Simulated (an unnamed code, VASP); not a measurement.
## Cross-check of GaCuSbI between VASP and the unnamed code

Aim: how closely do two programs agree when they are given the same cell, functional and k mesh? The cell is generated by rule, not measured, and may not be a known phase. The cell is taken from a series of runs on this material, whose earlier steps may have relaxed, scaled, displaced or heated it; both programs get it as it stands.

Program: the unnamed code. Level of theory: plane waves, with VASP 6.6.1 beside it; PBEsol. Results are calculated unless marked as measured.

The structure was built from a prototype and need not be the compound's stable phase.

### 1. The starting structure

It takes space group Pmm2 (No. 25, orthorhombic). The conventional cell has a = 4.304 Å, b = 4.352 Å, c = 12.069 Å, α = 90.00°, β = 90.00°, γ = 90.00°. Nearest to Cu lie 2 Sb at 2.51 Å and 2 I at 2.68 Å. Nearest to Cu lie 4 I at 2.56 to 2.62 Å. Nearest to Ga lie 2 Sb at 2.61 Å and 2 I at 2.83 Å. Ga has 4 Sb at 2.61 to 2.70 Å nearest. Nearest to I lie 4 Cu at 2.56 to 2.68 Å. Nearest to I lie 2 Cu at 2.62 Å and 2 Ga at 2.83 Å. Farther neighbours and most contacts between anions are not listed.

### 2. The unnamed code: relaxation of cell and atoms, PBEsol

The unnamed code runs on its default PAW (the set named soft_2) files.

The relaxed volume is the usual yardstick between codes: in a stiff, nearly cubic crystal its relative difference is about their pressure difference at one cell divided by the bulk modulus.

The input, input.yaml:

```yaml
crystal:
  lattice:
    - [3.0432291076, 3.0432291076, 0.0]
    - [-3.0772562888, 3.0772562888, 0.0]
    - [0.0, 0.0, 12.0690532302]
  atoms:
    - { symbol: Cu, position: [0.0, 0.0, 0.4903978861] }
    - { symbol: Cu, position: [0.5, 0.5, 0.7358631652] }
    - { symbol: Ga, position: [0.0, 0.0, 0.0094661723] }
    - { symbol: Ga, position: [0.5, 0.5, 0.2635365171] }
    - { symbol: I, position: [0.5, 0.0, 0.6233974119] }
    - { symbol: I, position: [0.0, 0.5, 0.8593438311] }
    - { symbol: Sb, position: [0.5, 0.0, 0.1316203918] }
    - { symbol: Sb, position: [0.0, 0.5, 0.3863746245] }
kpoints:
  mp_grid: { grid: [8, 8, 4] }
hamiltonian:
  xc: pbesol
scf:
  occupations: { method: methfessel_paxton, width: 0.2 }
output:
  forces: true
  stress: true
  eigenvalues: true
relax:
  adjacent_minimum: "off"
  f_tol: 0.001
  max_steps: 60
  cell: { stress_tol: 0.01 }
```

Command:

```console
$ dft run input.yaml --threads 8 --pin off --max-ram 14336MiB --backend cpu --events-out ev --progress --plain --runs-dir out
```

Numbers of over 12 decimals in the logs are rounded to 6 here.

The program printed:

```text
Engine: dft, x86_64-unknown-linux-gnu
Pseudopotentials: kind: paw
Pseudopotential: Cu, paw, valence charge 19, recommended cutoff 420 eV (normal), Cu.paw
Pseudopotential: Ga, paw, valence charge 13, recommended cutoff 420 eV (normal), Ga.paw
Pseudopotential: I, paw, valence charge 17, recommended cutoff 420 eV (normal), I.paw
Pseudopotential: Sb, paw, valence charge 15, recommended cutoff 420 eV (normal), Sb.paw
Functional definition: PBEsol
  exchange = pbesol_x
  correlation = pbesol_c
Crystal: 8 atoms, lattice volume = 226.048 Å³
Basis set: ecut = 420 eV, 4405 PW (Γ), exchange–correlation on 60×60×162 points (8 copies of the dense FFT grid, shifted against one another)
Bands: 77, of which v1, the nominal top of the filled ones, is band 64 counted from 1 (63 counted from 0)
Symmetry: 4 space group operations
Space group: Pmm2 (ITA 25), of the structure as read, at distance tolerance 6.1e-5 Å
k-points: 75 of 256 (time reversal used)
Non-local potential: Cu, projectors of the file, l = 0: 3, l = 1: 2, l = 2: 3, l = 3: 1
Non-local potential: Ga, projectors of the file, l = 0: 2, l = 1: 2, l = 2: 3, l = 3: 1
Non-local potential: I, projectors of the file, l = 0: 2, l = 1: 2, l = 2: 2, l = 3: 2
Non-local potential: Sb, projectors of the file, l = 0: 2, l = 1: 2, l = 2: 2, l = 3: 2
PAW form: soft (Blöchl's): semilocal exchange-correlation on the pseudo side does not see the compensation charge
PAW frozen core: Cu, regenerated for the run's functional, and the local potential with it (the file was generated under x = pbe(κ = 0.804, μ = 0.219515), c = pbe(β = 0.066725))
PAW frozen core: Ga, regenerated for the run's functional, and the local potential with it (the file was generated under x = pbe(κ = 0.804, μ = 0.219515), c = pbe(β = 0.066725))
PAW frozen core: I, regenerated for the run's functional, and the local potential with it (the file was generated under x = pbe(κ = 0.804, μ = 0.219515), c = pbe(β = 0.066725))
PAW frozen core: Sb, regenerated for the run's functional, and the local potential with it (the file was generated under x = pbe(κ = 0.804, μ = 0.219515), c = pbe(β = 0.066725))
PAW one-centre angular grid: Cu, 590 points (default); XC on 64 Gauss nodes
PAW one-centre angular grid: Ga, 590 points (default); XC on 64 Gauss nodes
PAW one-centre angular grid: I, 590 points (default); XC on 64 Gauss nodes
PAW one-centre angular grid: Sb, 590 points (default); XC on 64 Gauss nodes
Initial density: superposition of atomic densities (neutral atoms: chi_scale 0, normalization atom), corrected by the library's trained network
Initial wavefunctions: pseudopotential atomic-orbital guess
Functional: x = pbesol(κ = 0.804, μ = 0.123457), c = pbesol(β = 0.046)
SCF iter   1: F=—  HF=-48344.609437 eV  |F-HF|=—  |Δ(HF+E_count)|=         —  Δρ=5.77e-3  dr2=1.06e-1  ethr=1.77e-3  ⟨swp⟩=7.4  Hψ=23041  notcnv=0
preconditioner: auto → LDOS  [metal: Δε(μ)=0.011 eV  Ē_g=11.090 eV  σ=0.200 eV  W_gap=0.05  n_scr=56 (ndim 8)  ℏωp=21.0 eV  f_vac=0.125  D(μ)=1.60/eV (n_scr^D=4)  β→1.0]
SCF iter   2: F=—  HF=-48344.672363 eV  |F-HF|=—  |Δ(HF+E_count)|=   6.29e-2  S|Δr|=    0.00e0  Δρ=1.52e-2  dr2=3.40e-1  ethr=8.29e-5  ⟨swp⟩=2.0  Hψ=12047  notcnv=0  defer=320
SCF iter   3: F=—  HF=-48344.604904 eV  |F-HF|=—  |Δ(HF+E_count)|=   6.75e-2  S|Δr|=    0.00e0  Δρ=7.08e-3  dr2=8.61e-2  ethr=8.29e-5  ⟨swp⟩=2.3  Hψ=10838  notcnv=0  defer=320
SCF iter   4: F=—  HF=-48344.588440 eV  |F-HF|=—  |Δ(HF+E_count)|=   1.65e-2  S|Δr|=    0.00e0  Δρ=1.60e-3  dr2=4.02e-3  ethr=6.73e-5  ⟨swp⟩=2.0  Hψ=7626  notcnv=0
SCF iter   5: F=—  HF=-48344.587772 eV  |F-HF|=—  |Δ(HF+E_count)|=   6.68e-4  S|Δr|=    0.00e0  Δρ=5.35e-4  dr2=4.37e-4  ethr=3.14e-6  ⟨swp⟩=2.0  Hψ=9999  notcnv=0
SCF iter   6: F=—  HF=-48344.587704 eV  |F-HF|=—  |Δ(HF+E_count)|=   6.76e-5  S|Δr|=    0.00e0  Δρ=1.11e-4  dr2=3.87e-5  ethr=3.41e-7  ⟨swp⟩=2.0  Hψ=6667  notcnv=0
SCF iter   7: F=—  HF=-48344.587734 eV  |F-HF|=—  |Δ(HF+E_count)|=   2.97e-5  S|Δr|=    0.00e0  Δρ=2.82e-5  dr2=3.62e-6  ethr=3.02e-8  ⟨swp⟩=2.0  Hψ=8118  notcnv=0
SCF iter   8: F=—  HF=-48344.587735 eV  |F-HF|=—  |Δ(HF+E_count)|=   7.15e-7  S|Δr|=    0.00e0  Δρ=1.12e-5  dr2=4.74e-7  ethr=2.83e-9  ⟨swp⟩=2.0  Hψ=8136  notcnv=0
SCF iter   9: F=—  HF=-48344.587735 eV  |F-HF|=—  |Δ(HF+E_count)|=   1.48e-7  S|Δr|=    0.00e0  Δρ=4.32e-6  dr2=1.04e-7  ethr=7.81e-11  ⟨swp⟩=12.1  Hψ=28983  notcnv=0
SCF iter  10: F=-48344.587735 eV  HF=-48344.587735 eV  |F-HF|=8.00e-11  |Δ(HF+E_count)|=   1.16e-8  S|Δr|=    0.00e0  Δρ=1.71e-6  dr2=6.68e-9  ethr=7.81e-11  ⟨swp⟩=4.1  Hψ=17406  notcnv=0
SCF 1 converged in 10 iterations: F = -48344.587735 eV  dr2 = 6.68e-9
  greatest PAW one-centre occupation: 1.000 electrons in one spin orbital (limit 2), on the Cu atom at site 1 (counted from 0), in its partial waves of l = 0
[...]
relax step   6: F+E_penalty+E_count = -48344.58791432 eV  Δ(F+E_penalty+E_count) = +4.934e-7 eV  max|allowed force component| = 8.994e-5 eV/Å  Δτ_max = 0.0003 Å  P = +0.000 GPa  Ω = 225.957 Å³  energy of the carried Pulay correction = +2.180e-5 eV  (8 SCF iters, dr2 threshold 7.19e-11 eV, accepted)
Initial wavefunctions: pseudopotential atomic-orbital guess (no wavefunctions were taken with the density)
iter 1 solved again at ethr=4.66e-7 eV; its pass at ethr=3.10e-3 eV (dr2=5.97e-4 eV) is discarded
SCF iter   1: F=—  HF=-48344.587699 eV  |F-HF|=—  |Δ(HF+E_count)|=         —  Δρ=7.69e-5  dr2=2.82e-7  ethr=4.66e-7  ⟨swp⟩=3.3  Hψ=38233  notcnv=0
eigensolver tolerance schedule: the retry pair's looser diagonalisation over-reported the residual by 2117.86 of it (diagonalisation noise at 0.47 of the residual, at the tolerance the schedule requests for it); recorded, not acted on — ethr = c·dr2/N_el stays at c = 1.0e-1
SCF iter   2: F=—  HF=-48344.587892 eV  |F-HF|=—  |Δ(HF+E_count)|=   1.93e-4  S|Δr|=    0.00e0  Δρ=2.34e-6  dr2=1.58e-8  ethr=2.20e-10  ⟨swp⟩=3.0  Hψ=11823  notcnv=0
SCF iter   3: F=—  HF=-48344.587892 eV  |F-HF|=—  |Δ(HF+E_count)|=   3.58e-9  S|Δr|=    0.00e0  Δρ=4.48e-6  dr2=3.30e-8  ethr=1.24e-11  ⟨swp⟩=2.0  Hψ=10624  notcnv=0
SCF iter   4: F=—  HF=-48344.587892 eV  |F-HF|=—  |Δ(HF+E_count)|=   4.87e-9  S|Δr|=    0.00e0  Δρ=3.35e-6  dr2=1.74e-8  ethr=1.24e-11  ⟨swp⟩=2.3  Hψ=10610  notcnv=0
SCF iter   5: F=—  HF=-48344.587892 eV  |F-HF|=—  |Δ(HF+E_count)|=   3.65e-9  S|Δr|=    0.00e0  Δρ=6.58e-7  dr2=7.32e-10  ethr=1.24e-11  ⟨swp⟩=2.0  Hψ=7160  notcnv=0
SCF iter   6: F=—  HF=-48344.587892 eV  |F-HF|=—  |Δ(HF+E_count)|=  1.02e-10  S|Δr|=    0.00e0  Δρ=2.35e-7  dr2=8.73e-11  ethr=1.00e-12  ⟨swp⟩=2.0  Hψ=8460  notcnv=0
SCF iter   7: F=—  HF=-48344.587892 eV  |F-HF|=—  |Δ(HF+E_count)|=    0.00e0  S|Δr|=    0.00e0  Δρ=5.74e-8  dr2=5.95e-12  ethr=1.00e-12  ⟨swp⟩=1.0  Hψ=5775  notcnv=0
SCF iter   8: F=-48344.587892 eV  HF=-48344.587892 eV  |F-HF|=0.00e0  |Δ(HF+E_count)|=  1.46e-11  S|Δr|=    0.00e0  Δρ=1.24e-8  dr2=4.39e-13  ethr=1.00e-12  ⟨swp⟩=8.2  Hψ=28545  notcnv=0
SCF 7 converged in 8 iterations: F = -48344.587892 eV  dr2 = 4.39e-13
relax step   7: F+E_penalty+E_count = -48344.58789242 eV  Δ(F+E_penalty+E_count) = +2.190e-5 eV  max|allowed force component| = 9.532e-5 eV/Å  Δτ_max = 0.0000 Å  P = +0.000 GPa  Ω = 225.957 Å³  stress off target by 1.07e-3 GPa  SCF on the basis re-selected at this cell (its energy is not comparable with the rows above)  (8 SCF iters)
basis re-selected at this cell: Δ(F+E_penalty+E_count) = +2.190e-5 eV, ΔP = +0.000 GPa vs the last step (what re-selecting the basis moved, of the pressure what is left beyond the Pulay correction that the steps carried, after the strain that the cell walked since its last selection, with what the two solves' SCF thresholds leave and, on support functions, any second-order correction that the steps lacked; it is no m [...]
SCF converged after 8 iterations
Stability not checked: this state was not tested for a lower state beside it, because cold or Methfessel-Paxton smearing, or corrected tetrahedra, fill the levels in a way that the test cannot read (fill_not_monotonic; see scf.lower_state_search)
Free energy (F): -48344.587892 eV
Harris-Foulkes:  -48344.587892 eV  (|F-HF|=0.00e0)
Internal energy: -48344.593405 eV  (E = F + TS)
E sigma→0 (E₀):  -48344.589271 eV
Entropy (-TS):   0.005513 eV (0.689 meV/atom)
Fermi energy:    8.363590 eV
--- Per-component energies (eV) ---
  E_band       = -2287.301074
  E_kinetic    = 1626.322945
  E_local      = -24216.473339  (includes V_loc(G=0)·N_el)
  E_nonlocal   = 2204.588015
  E_hartree    = 11232.007431
  E_xc         = -840.379575
  E_vxc        = -791.699499  (∫ρ·V_xc dr)
  E_paw        = -25640.426546  (= ΣΔE_a)
  E_vpaw       = -3574.054376  (= ΣTr[D̂ρ^β])
  E_aug_tail   = 0.000311  (compensation charges beyond the density's cutoff)
  E_ewald      = -12713.859004
  E_core_change = 3.626358  (= ΣΔE_core)
  E_smearing   = 0.005513  (= −TS)
  E_closure    = -0.000000  (closes the sum)
  Σ components = -48344.587892   (vs F -48344.587892, Δ=0.00e0)
--- Forces (eV/Å), atoms counted from 1 ---
  atom   1  Cu     0.00000000     0.00000000    -0.00006722
  atom   2  Cu     0.00000000     0.00000000    -0.00002925
  atom   3  Ga     0.00000000     0.00000000    -0.00000397
  atom   4  Ga     0.00000000     0.00000000     0.00002326
  atom   5  I      0.00000000    -0.00000000     0.00009534
  atom   6  I     -0.00000000    -0.00000000     0.00001106
  atom   7  Sb    -0.00000000     0.00000000    -0.00004137
  atom   8  Sb     0.00000000    -0.00000000     0.00001230
  max |Σ_I F_I| component: 1.44e-7 eV/Å
--- Stress (GPa, compression-positive) ---
        0.000217      -0.000852       0.000000
       -0.000852       0.000217       0.000000
        0.000000       0.000000       0.000190
  P = ⅓ Tr σ = 0.0002 GPa (0.002 kbar)
--- Band table (eV; the first three rows and the last of 75) ---
  k-point 0: bands = [... 60 lower, 6.5277, 7.4402, 7.7620, 8.1477, 8.5755, 8.9509, 9.2442, 10.0802, ... 9 higher]
  k-point 1: bands = [... 60 lower, 6.7723, 7.0993, 7.6698, 8.4453, 8.4895, 8.9604, 9.3018, 10.0169, ... 9 higher]
  k-point 2: bands = [... 60 lower, 6.7578, 6.9536, 7.5500, 8.4052, 8.6255, 8.9739, 9.4502, 9.9516, ... 9 higher]
  k-point 74: bands = [... 60 lower, 6.0935, 6.1773, 6.2046, 6.5126, 8.6663, 9.3130, 10.0895, 10.1135, ... 9 higher]
--- Relaxed structure (6 steps of the walk, 6 accepted, 1 SCFs on fresh bases) ---
  F+E_penalty+E_count = -48344.58789242 eV   max|allowed force component| = 9.532e-5 eV/Å   (the final SCF, on the basis selected at the relaxed cell)
  cell:  # Å, volume = 225.9567 Å³
    - [3.042672, 3.042672, 0]
    - [-3.081027, 3.081027, 0]
    - [0, 0, 12.051593]
  atoms:
    - { symbol: Cu, position: [0, 0, 0.490259] }
    - { symbol: Cu, position: [0.5, 0.500000, 0.736009] }
    - { symbol: Ga, position: [0, 0, 0.00909843] }
    - { symbol: Ga, position: [0.5, 0.500000, 0.263357] }
    - { symbol: I, position: [0.5, 0, 0.623690] }
    - { symbol: I, position: [0, 0.500000, 0.859811] }
    - { symbol: Sb, position: [0.5, 0, 0.131366] }
    - { symbol: Sb, position: [0, 0.500000, 0.386410] }
```

It took 94 s on 8 threads of Intel Xeon Platinum 8488C (Sapphire Rapids), shared host; peak memory 1.7 GiB.

[end of part 1 of 2]

[Lines on the potential files, build, host, timing and source positions are cut from VASP's logs without a mark.]

[Logs are printed without paths, hosts, clocks, repeated set-up lines and the standing remarks that a program may print on its own settings, such as how far it seeks lower states.]

[Hosts, paths, dates, database ids (printed as entryN), source tags and the programs' standing remarks are cut or masked in the printed files.]

[VASP runs that did not converge can be left out without a line of their own.]
